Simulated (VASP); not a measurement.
These are PBEsol GGA with spin-orbit coupling, VASP's PBE PAW potentials (set 64) (plane waves; VASP) values and carry that method's errors.

The input files of a VASP run:

### INCAR
```
GGA_COMPAT  =  F
ISMEAR  =  0
ENCUT  =  520
LREAL  =  F   # projection in real space or not
LWAVE  =  F
PREC  =  Accurate
LASPH  =  T   # aspherical one-centre terms
LSORBIT  =  T
ALGO  =  Normal   # blocked Davidson
NELM  =  100   # most electronic steps
MAGMOM  =  0 0 0 0 0 0 0 0 0 0 0 0 0 0 0
SIGMA  =  0.05
EDIFF  =  1E-6
LCHARG  =  F
GGA  =  PS
LMAXMIX  =  4   # l cut-off of mixed one-centre charges
SYSTEM  =  BaZrO3
```

**POSCAR**
```
BaZrO3
1.0
  4.1900000000   0.0000000000   0.0000000000
  0.0000000000   4.1900000000   0.0000000000
  0.0000000000   0.0000000000   4.1900000000
Ba Zr O
1 1 3
Cartesian
  0.0000000000   0.0000000000   0.0000000000
  2.0950000000   2.0950000000   2.0950000000
  2.0950000000   0.0000000000   2.0950000000
  0.0000000000   2.0950000000   2.0950000000
  2.0950000000   2.0950000000   0.0000000000
```

KPOINTS_OPT:
```
k-points along high-symmetry lines
8
Line-mode
Reciprocal
  0.000000   0.000000   0.000000 ! GAMMA
  0.000000   0.500000   0.000000 ! X

  0.000000   0.500000   0.000000 ! X
  0.500000   0.500000   0.000000 ! M

  0.500000   0.500000   0.000000 ! M
  0.000000   0.000000   0.000000 ! GAMMA

  0.000000   0.000000   0.000000 ! GAMMA
  0.500000   0.500000   0.500000 ! R

  0.500000   0.500000   0.500000 ! R
  0.000000   0.500000   0.000000 ! X

  0.500000   0.500000   0.500000 ! R
  0.500000   0.500000   0.000000 ! M
```

File KPOINTS:
```
Automatic mesh
0
Gamma
5 5 5
0 0 0
```

POTCAR, in this order: Ba_sv Zr_sv O (PBE.64 set). Program: vasp_ncl.

The run wrote:

OSZICAR:
```
       N       E                     dE             d eps       ncg     rms          rms(c)
DAV:   1     0.346336824373E+03    0.34634E+03   -0.21787E+04   960   0.164E+03
DAV:   2    -0.220255874405E+02   -0.36836E+03   -0.35763E+03  1208   0.408E+02
DAV:   3    -0.491654482636E+02   -0.27140E+02   -0.27018E+02  1304   0.109E+02
DAV:   4    -0.507012075161E+02   -0.15358E+01   -0.15347E+01  1440   0.208E+01
DAV:   5    -0.507640081848E+02   -0.62801E-01   -0.62794E-01  1272   0.307E+00    0.307E+01
DAV:   6    -0.438991203694E+02    0.68649E+01   -0.39759E+01  1216   0.425E+01    0.143E+01
DAV:   7    -0.439182330191E+02   -0.19113E-01   -0.38224E+00  1360   0.113E+01    0.798E+00
DAV:   8    -0.438850307718E+02    0.33202E-01   -0.35056E-01  1168   0.428E+00    0.898E-01
DAV:   9    -0.438818267102E+02    0.32041E-02   -0.67592E-02  1184   0.149E+00    0.453E-01
DAV:  10    -0.438822478155E+02   -0.42111E-03   -0.12180E-02  1176   0.900E-01    0.248E-01
DAV:  11    -0.438822816376E+02   -0.33822E-04   -0.92360E-04  1304   0.227E-01    0.645E-02
DAV:  12    -0.438822311401E+02    0.50497E-04   -0.25889E-04  1248   0.121E-01    0.208E-02
DAV:  13    -0.438822398819E+02   -0.87418E-05   -0.56979E-05  1304   0.489E-02    0.196E-02
DAV:  14    -0.438822378916E+02    0.19903E-05   -0.12905E-05  1112   0.242E-02    0.191E-03
DAV:  15    -0.438822379065E+02   -0.14871E-07   -0.95263E-07   792   0.634E-03
   1 F= -.43882238E+02 E0= -.43882238E+02  d E =-.883418E-13  mag=    -0.0000     0.0000     0.0000
       N       E                     dE             ncg
       N       E                     dE             ncg
       N       E                     dE             ncg
       N       E                     dE             ncg
       N       E                     dE             ncg
```

### OUTCAR
```
------------------------ aborting loop because EDIFF is reached ----------------------------------------
  FORCE on cell =-STRESS in cart. coord.  units (eV):
  Direction    XX          YY          ZZ          XY          YZ          ZX
  --------------------------------------------------------------------------------------
  Total        0.0274384      0.0274384      0.0274384      0.0000000     -0.0000000      0.0000000
  in kB        0.5976228      0.5976228      0.5976228      0.0000000     -0.0000000      0.0000000
  external PRESSURE =       0.5976228 kB  Pullay stress =       0.0000000 kB
  volume of cell :       73.56
      direct lattice vectors                 reciprocal lattice vectors
     4.190000000  0.000000000  0.000000000     0.238663484  0.000000000  0.000000000
     0.000000000  4.190000000  0.000000000     0.000000000  0.238663484  0.000000000
     0.000000000  0.000000000  4.190000000     0.000000000  0.000000000  0.238663484
 POSITION                                       TOTAL-FORCE (eV/Angst)
 -----------------------------------------------------------------------------------
      0.00000      0.00000      0.00000         0.000000      0.000000      0.000000
      2.09500      2.09500      2.09500         0.000000      0.000000      0.000000
      2.09500      0.00000      2.09500         0.000000      0.000000      0.000000
      0.00000      2.09500      2.09500         0.000000      0.000000      0.000000
      2.09500      2.09500      0.00000         0.000000      0.000000      0.000000
 -----------------------------------------------------------------------------------
    total drift:                                0.000000     -0.000000     -0.000000
  FREE ENERGIE OF THE ION-ELECTRON SYSTEM (eV)
  ---------------------------------------------------
  free  energy   TOTEN  =       -43.8822379065 eV

  energy  without entropy=      -43.8822379065  energy(sigma->0) =      -43.88223791

 Ion:    1  E_soc:     -0.3872682

 Ion:    2  E_soc:     -0.1334815

 Ion:    3  E_soc:     -0.0003226

 Ion:    4  E_soc:     -0.0003226

 Ion:    5  E_soc:     -0.0003226
```
(Selected blocks of OUTCAR.)

OUTCAR:
```
 val. band max:        3.5355080767   @ k =   0.4000   0.4000   0.4000

 cond. band min:       6.7213960479   @ k =   0.0000   0.0000   0.0000


 Fermi energy:         3.7791296845

 k-point     1 :       0.0000    0.0000    0.0000
  band No.  band energies     occupation
      1     -43.2309      1.00000
      2     -43.2309      1.00000
      3     -22.5684      1.00000
      4     -22.5684      1.00000
      5     -21.5979      1.00000
      6     -21.5979      1.00000
      7     -20.8970      1.00000
      8     -20.8970      1.00000
      9     -20.8970      1.00000
     10     -20.8970      1.00000
     11     -12.6496      1.00000
     12     -12.6496      1.00000
     13     -12.3592      1.00000
     14     -12.3592      1.00000
     15     -12.3592      1.00000
     16     -12.3592      1.00000
     17      -8.0315      1.00000
     18      -8.0315      1.00000
     19      -6.1360      1.00000
     20      -6.1360      1.00000
     21      -6.1360      1.00000
     22      -6.1360      1.00000
     23       1.9752      1.00000
     24       1.9752      1.00000
     25       2.2895      1.00000
     26       2.2895      1.00000
     27       2.2895      1.00000
     28       2.2895      1.00000
     29       2.6345      1.00000
     30       2.6345      1.00000
     31       2.6345      1.00000
     32       2.6345      1.00000
     33       2.6493      1.00000
     34       2.6493      1.00000
     35       3.3368      1.00000
     36       3.3368      1.00000
     37       3.4662      1.00000
     38       3.4662      1.00000
     39       3.4662      1.00000
     40       3.4662      1.00000
     41       6.7214      0.00000
     42       6.7214      0.00000
     43       6.7214      0.00000
     44       6.7214      0.00000
     45       6.7987      0.00000
     46       6.7987      0.00000
     47       8.1809      0.00000
     48       8.1809      0.00000

 k-point     2 :       0.2000    0.0000    0.0000
  band No.  band energies     occupation
...
```

The compound is BaZrO3 in the cubic perovskite structure. The cell was not relaxed at this level. The band edges printed in OUTCAR are those of the 5×5×5 mesh, which misses R. With the high-symmetry lines included, the valence band maximum lies at R, at 3.647 eV, and the indirect gap from R to Γ is 3.074 eV.
